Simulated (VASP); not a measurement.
# CdSnS2 (R-3m) in VASP: single point with PBE

Aim: the single point of CdSnS2 with PBE.

Program: VASP 6.6.1. These are calculated values, not measurements. Logs are shortened: lines on timing, memory, paths and dates and some standing lists are left out, and cuts for length are marked.

### 1 Starting point

It takes space group R-3m (No. 166, trigonal). The conventional cell has a = 3.946 Å, b = 3.946 Å, c = 19.330 Å, α = 90.00°, β = 90.00°, γ = 120.00°. Cd (site symmetry -3m) is surrounded by 6 S at 2.79 Å. Sn (site symmetry -3m) is surrounded by 6 S at 2.79 Å. Around S (site symmetry 3m) lie 3 Cd at 2.79 Å and 3 Sn at 2.79 Å.

The cell was built by a generator and needn't be a form met in nature.

### 2 Single point, PBE

INCAR reads:

```
SYSTEM = CdSnS2
ALGO = Normal
EDIFF = 1E-7
ENCUT = 520
GGA = PE
ISIF = 2
ISMEAR = 0
LASPH = .True.
LCHARG = .True.
LELF = .True.
LREAL = .False.
LVHAR = .True.
LWAVE = .False.
NBANDS = 27
NELM = 100
PREC = Accurate
SIGMA = 0.1
```

KPOINTS reads:

```
k-points
0
Gamma
  6 6 6
  0 0 0
```

POSCAR reads:

```
CdSnS2
1.0
    1.9728280000      1.1390130000      6.4432290000
   -1.9728280000      1.1390130000      6.4432290000
    0.0000000000     -2.2780250000      6.4432290000
Cd Sn S
1 1 2
Direct
    1.0000000000      0.0000000000      0.0000000000
    0.5000000000      0.5000000000      0.5000000000
    0.2500000000      0.2500000000      0.2500000000
    0.7500000000      0.7500000000      0.7500000000
```

Potentials or basis: VASP PAW PBE potentials, release 64 (Cd, Sn_d, S).

Command:

```console
$ cat potpaw_PBE.64/Cd/POTCAR potpaw_PBE.64/Sn_d/POTCAR potpaw_PBE.64/S/POTCAR > POTCAR
$ mpirun -np 1 vasp_std > vasp.out
```

OUTCAR:

```text
SYSTEM = CdSnS2
   EDIFF = 1E-7
   ENCUT = 520
   GGA = PE
   ISIF = 2
   ISMEAR = 0
   LASPH = .True.
   LREAL = .False.
   NELM = 100
   PREC = Accurate

 ion  position               nearest neighbor table
   1  0.000  0.000  0.000-   4 2.79   3 2.79   4 2.79   4 2.79   3 2.79   3 2.79
   2  0.500  0.500  0.500-   3 2.79   4 2.79   3 2.79   3 2.79   4 2.79   4 2.79
   3  0.250  0.250  0.250-   1 2.79   2 2.79   1 2.79   1 2.79   2 2.79   2 2.79
   4  0.750  0.750  0.750-   2 2.79   1 2.79   2 2.79   2 2.79   1 2.79   1 2.79

  LATTYP: Found a trigonal (rhomboedric) cell.
 ALAT       =     6.8340764466
 COS(alpha) =     0.8333333229

  Lattice vectors:

 A1 = (   1.9728280000,   1.1390130000,   6.4432290000)
 A2 = (  -1.9728280000,   1.1390130000,   6.4432290000)
 A3 = (   0.0000000000,  -2.2780250000,   6.4432290000)

Analysis of symmetry for initial positions (statically):
=====================================================================
 Subroutine PRICEL returns:
 Original cell was already a primitive cell.

 Routine SETGRP: Setting up the symmetry group for a
 trigonal (rhombohedral) supercell.

 Subroutine GETGRP returns: Found 12 space group operations
 (whereof 12 operations were pure point group operations)
 out of a pool of 12 trial point group operations.

The static configuration has the point symmetry D_3d.

Analysis of symmetry for dynamics (positions and initial velocities):
=====================================================================
 Subroutine PRICEL returns:
 Original cell was already a primitive cell.

 Routine SETGRP: Setting up the symmetry group for a
 trigonal (rhombohedral) supercell.

 Subroutine GETGRP returns: Found 12 space group operations
 (whereof 12 operations were pure point group operations)
 out of a pool of 12 trial point group operations.

The dynamic configuration has the point symmetry D_3d.

 Subroutine INISYM returns: Found 12 space group operations
 (whereof 12 operations are pure point group operations),
 and found     1 'primitive' translations

----------------------------------------------------------------------------------------

                                     Primitive cell

  volume of cell :      86.8706

  direct lattice vectors                    reciprocal lattice vectors
     1.972828000  1.139013000  6.443229000     0.253443280  0.146325560  0.051733888
    -1.972828000  1.139013000  6.443229000    -0.253443280  0.146325560  0.051733888
     0.000000000 -2.278025000  6.443229000     0.000000000 -0.292651121  0.051733910

  length of vectors
     6.834076447  6.834076447  6.834076225     0.297188595  0.297188595  0.297188620

  position of ions in fractional coordinates (direct lattice)
     0.000000000  0.000000000  0.000000000
     0.500000000  0.500000000  0.500000000
     0.250000000  0.250000000  0.250000000
     0.750000000  0.750000000  0.750000000

  ion indices of the primitive-cell ions
   primitive index   ion index
                 1           1
                 2           2
                 3           3
                 4           4

----------------------------------------------------------------------------------------

 KPOINTS: k-points

Automatic generation of k-mesh.
 Grid dimensions read from file:
 generate k-points for:    6    6    6

 Generating k-lattice:

  Cartesian coordinates                     Fractional coordinates (reciprocal lattice)
     0.042240547  0.024387593  0.008622315     0.166666667 -0.000000000 -0.000000000
    -0.042240547  0.024387593  0.008622315    -0.000000000  0.166666667 -0.000000000
     0.000000000 -0.048775187  0.008622318    -0.000000000 -0.000000000  0.166666667

  Length of vectors
     0.049531433  0.049531433  0.049531437

  Shift w.r.t. Gamma in fractional coordinates (k-lattice)
     0.000000000  0.000000000  0.000000000

 Subroutine IBZKPT returns following result:
 ===========================================

 Found     32 irreducible k-points:

 Following reciprocal coordinates:
            Coordinates               Weight
  0.000000  0.000000  0.000000      1.000000
  0.166667 -0.000000  0.000000      6.000000
  0.333333 -0.000000  0.000000      6.000000
  0.500000 -0.000000  0.000000      3.000000
  0.166667  0.166667  0.000000      6.000000
  0.333333  0.166667  0.000000     12.000000
[... 16 lines left out ...]
  0.500000  0.500000  0.166667      6.000000
 -0.333333  0.500000  0.166667     12.000000
 [... further k-points ...]
   k-points           NKPTS =     32   k-points in BZ     NKDIM =     32   number of bands    NBANDS=     27
   number of dos      NEDOS =    301   number of ions     NIONS =      4
   total plane-waves  NPLWV = 157464
   dimension x,y,z NGX =    54 NGY =   54 NGZ =   54
   dimension x,y,z NGXF=   108 NGYF=  108 NGZF=  108
   ions per type =               1   1   2
   NGX,Y,Z   is equivalent  to a cutoff of  13.14, 13.14, 13.14 a.u.
   NGXF,Y,Z  is equivalent  to a cutoff of  26.27, 26.27, 26.27 a.u.
 SYSTEM =  CdSnS2
   PREC   = accura    normal or accurate (medium, high low for compatibility)
   ISTART =      0    job   : 0-new  1-cont  2-samecut
   ICHARG =      2    charge: 1-file 2-atom 10-const
   ISPIN  =      1    spin polarized calculation?
   LNONCOLLINEAR =      F non collinear calculations
   LSORBIT =      F    spin-orbit coupling
   LASPH  =      T    aspherical Exc in radial PAW
   ENCUT  =  520.0 eV  38.22 Ry    6.18 a.u.  12.71 12.71 12.71*2*pi/ulx,y,z
   NELM   =    100;   NELMIN=  2; NELMDL= -5     # of ELM steps
   EDIFF  = 0.1E-06   stopping-criterion for ELM
   LREAL  =      F    real-space projection
   EDIFFG = 0.1E-05   stopping-criterion for IOM
   NSW    =      0    number of steps for IOM
   IBRION =     -1    ionic relax: 0-MD 1-quasi-New 2-CG
   NFREE  =      0    steps in history (QN), initial steepest desc. (CG)
   ISIF   =      2    stress and relaxation
   ISYM   =      2    0-nonsym 1-usesym 2-fastsym
   POTIM  = 0.5000    time-step for ionic-motion
   TEBEG  =    0.0;   TEEND  =   0.0 temperature during run
   PSTRESS=    0.0 pullay stress
   NELECT =      38.0000    total number of electrons
   NUPDOWN=      -1.0000    fix difference up-down
   EMIN   =  10.00;   EMAX   =-10.00  energy-range for DOS
   EFERMI =   0.00;   METHOD = LEGACY
   ISMEAR =     0;   SIGMA  =   0.10  broadening in eV -4-tet -1-fermi 0-gaus
   EFERMI_NEDOS =   21; number of points for ismear=-14 and -15
   IALGO  =     38    algorithm
   IMIX   =      4    mixing-type and parameters
     AMIX     =   0.40;   BMIX     =  1.00
     AMIX_MAG =   1.60;   BMIX_MAG =  1.00
  volume/ion in A,a.u.               =      21.72       146.56
  Fermi-wavevector in a.u.,A,eV,Ry     =   1.242735  2.348428 21.012702  1.544390
  Thomas-Fermi vector in A             =   2.377076
   LORBIT       =      0    0 simple, 1 ext, 2 COOP (PROOUT), +10 PAW based schemes
   GGA     = PE    functional components
   LHFCALC =     F    Hartree Fock is set to
   AEXX    =    0.0000 exact exchange contribution
   IVDW    =     0    specifies the selected vdW correction
   LEPSILON=     F    determine dielectric tensor
   LRPA    =     F    only Hartree local field effects (RPA)
 non-spin polarized calculation
 Gauss-broadening in eV      SIGMA  =   0.10
  energy-cutoff  :      520.00
  volume of cell :       86.87
 maximum number of plane-waves:      2381
 NGX is ok and might be reduce to    54
   NGX = 25   NGY = 25   NGZ = 25

 number of electron      38.0000001 magnetization

 Free energy of the ion-electron system (eV)
  ---------------------------------------------------
  ext. energy  EPLUGINS =         0.00000000
  ---------------------------------------------------
  free energy    TOTEN  =       -14.45839289 eV

  energy without entropy =      -14.45732833  energy(sigma->0) =      -14.45786061

 E-fermi :   5.9332     XC(G=0): -10.2327

 val. band max:        5.8131384879   @ k =  -0.1667   0.1667   0.0000
 cond. band min:       6.0083312716   @ k =   0.5000  -0.0000   0.0000
 fundamental gap:      0.1951927837
 Fermi energy:         5.9331745338

 k-point     1 :       0.0000    0.0000    0.0000
  band No.  band energies     occupation
      1     -15.8057      2.00000
      2     -15.8057      2.00000
      3     -15.7994      2.00000
      4     -15.7838      2.00000
      5     -15.7838      2.00000
      6      -8.4961      2.00000
[... 19 lines left out ...]
     26      12.5926      0.00000
     27      13.3176      0.00000

 k-point     2 :       0.1667   -0.0000    0.0000
  band No.  band energies     occupation
      1     -15.8124      2.00000
      2     -15.7994      2.00000
      3     -15.7945      2.00000
      4     -15.7874      2.00000
      5     -15.7827      2.00000
      6      -8.2725      2.00000
[... 19 lines left out ...]
     26      12.1742      0.00000
     27      12.6001      0.00000

 k-point     3 :       0.3333   -0.0000    0.0000
  band No.  band energies     occupation
      1     -15.8286      2.00000
      2     -15.7972      2.00000
      3     -15.7948      2.00000
      4     -15.7798      2.00000
      5     -15.7723      2.00000
      6      -7.7224      2.00000
[... 19 lines left out ...]
     26      12.0902      0.00000
     27      12.9086      0.00000

 k-point     4 :       0.5000   -0.0000    0.0000
  band No.  band energies     occupation
      1     -15.8372      2.00000
      2     -15.8001      2.00000
      3     -15.7952      2.00000
      4     -15.7738      2.00000
      5     -15.7645      2.00000
      6      -7.3373      2.00000
[... 19 lines left out ...]
     26      12.1512      0.00000
     27      13.3230      0.00000
[... 516 lines left out ...]
      4     -15.7787      2.00000
      5     -15.7689      2.00000
      6      -7.3399      2.00000
[... 19 lines left out ...]
     26      12.2876      0.00000
     27      14.6079      0.00000

 k-point    23 :       0.5000    0.5000    0.1667
  band No.  band energies     occupation
      1     -15.8287      2.00000
      2     -15.7972      2.00000
      3     -15.7948      2.00000
      4     -15.7798      2.00000
      5     -15.7724      2.00000
      6      -7.5826      2.00000
[... 19 lines left out ...]
     26      13.0790      0.00000
     27      13.2579      0.00000

 k-point    24 :      -0.3333    0.5000    0.1667
  band No.  band energies     occupation
      1     -15.8285      2.00000
      2     -15.8012      2.00000
      3     -15.7939      2.00000
      4     -15.7787      2.00000
      5     -15.7689      2.00000
      6      -7.2959      2.00000
[... 19 lines left out ...]
     26      12.4042      0.00000
     27      13.2596      0.00000

 [... further k-points ...]
[... 5 lines left out ...]
  --------------------------------------------------------------------------------------
  -------------------------------------------------------------------------------------
  Total        2.5437337      2.5437333      1.8237980      0.0000000      0.0000001     -0.0000000
  in kB       46.9147752     46.9147661     33.6368038      0.0000000      0.0000017     -0.0000000
  external PRESSURE =      42.4887817 kB  Pullay stress =       0.0000000 kB

 VOLUME and BASIS-vectors are now :
 -----------------------------------------------------------------------------
  energy-cutoff  :      520.00
  volume of cell :       86.87
      direct lattice vectors                 reciprocal lattice vectors
     1.972828000  1.139013000  6.443229000     0.253443280  0.146325560  0.051733888
    -1.972828000  1.139013000  6.443229000    -0.253443280  0.146325560  0.051733888
     0.000000000 -2.278025000  6.443229000     0.000000000 -0.292651121  0.051733910

 POSITION                                       TOTAL-FORCE (eV/Angst)
 -----------------------------------------------------------------------------------
      0.00000      0.00000      0.00000         0.000000      0.000000     -0.000000
      0.00000      0.00000      9.66484        -0.000000      0.000000     -0.000000
      0.00000      0.00000      4.83242         0.000000      0.000000      0.744699
      0.00000      0.00000     14.49727         0.000000     -0.000000     -0.744699
 -----------------------------------------------------------------------------------
    total drift:                                0.000000     -0.000000      0.000000

  FREE ENERGIE OF THE ION-ELECTRON SYSTEM (eV)
  ---------------------------------------------------
  free  energy   TOTEN  =       -14.4583928891 eV

  energy  without entropy=      -14.4573283333  energy(sigma->0) =      -14.45786061
```

Run time: 6.4 min. Hardware: 1 thread of AMD EPYC 7R43 (Zen 3), shared host; peak memory 0.35 GiB.

Results:

- Free energy: -14.4584 eV
- Pressure: 4.2 GPa
- Largest force: 0.745 eV/Å
- Band gap on the k mesh: 0.20 eV, indirect (least direct gap 0.87 eV)

Forces in eV/Å, atoms in the order of the input:
```
Cd   0.000  0.000  0.000
Sn   0.000  0.000  0.000
S    0.000  0.000  0.745
S    0.000  0.000 -0.745
```

Caveat: spin-orbit coupling is left out, which moves the levels of the heavy elements. A k mesh can miss the band edges.
